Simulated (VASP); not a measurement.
Level of theory: r2SCAN meta-GGA, VASP's PBE PAW potentials (set 64) (plane waves; VASP 6.6.1).

The input files of a VASP run:

INCAR:
```
# general
SYSTEM   =  Fe2O3
PREC     =  Accurate
ENCUT    =  520
LREAL    =  .False.   # projection in real space or not
LASPH    =  .True.

# electronic loop
EDIFF    =  1E-6
NELM     =  100   # most electronic steps
ALGO     =  Normal   # blocked Davidson
LMAXMIX  =  4
LMIXTAU  =  .True.

# smearing
ISMEAR   =  0   # Gaussian
SIGMA    =  0.05   # width (eV)

# functional
METAGGA  =  R2SCAN

# spin
ISPIN    =  2   # spin-polarised
MAGMOM   =  3.9 -3.9 3.9 -3.9 0.0 0.0 0.0 0.0 0.0 0.0

# ions
IBRION   =  2
NSW      =  60   # most ionic steps
ISIF     =  3   # ions, shape and volume
EDIFFG   =  -0.02   # ionic stop

# output
LWAVE    =  .False.
LCHARG   =  .False.
LORBIT   =  10
```

### POSCAR
```
Fe2O3
1
    4.8097114237    -2.5005843125     0.0120771803
    4.8097114237     2.5005843125     0.0120771803
    3.4992841863     0.0000000000     4.1402183850
Fe O
4 6
Direct
  0.8556082307   0.8556082307   0.8556082307
  0.3556082307   0.3556082307   0.3556082307
  0.1443917693   0.1443917693   0.1443917693
  0.6443917693   0.6443917693   0.6443917693
  0.4423326074   0.0576673926   0.7500000000
  0.0576673926   0.7500000000   0.4423326074
  0.5576673926   0.9423326074   0.2500000000
  0.2500000000   0.5576673926   0.9423326074
  0.9423326074   0.2500000000   0.5576673926
  0.7500000000   0.4423326074   0.0576673926
```

KPOINTS:
```
Automatic
0
Gamma
  5 5 5
0 0 0
```

POTCAR, in this order: Fe O (PBE.64 set). Program: vasp_std.

Task: What will the output report for the number of irreducible k-points (NKPTS), number of bands (NBANDS), largest plane-wave count, number of space-group operations, FFT grid (NGX, NGY, NGZ)?

Result: 
```yaml
number of irreducible k-points (NKPTS): 19
number of bands (NBANDS): 40
largest_plane_wave_count: 2691
number_of_space_group_operations: 12
FFT grid (NGX, NGY, NGZ): 40 × 40 × 40
```

The compound is Fe2O3 in the corundum structure. It was relaxed first. The start is the result of an earlier pass.
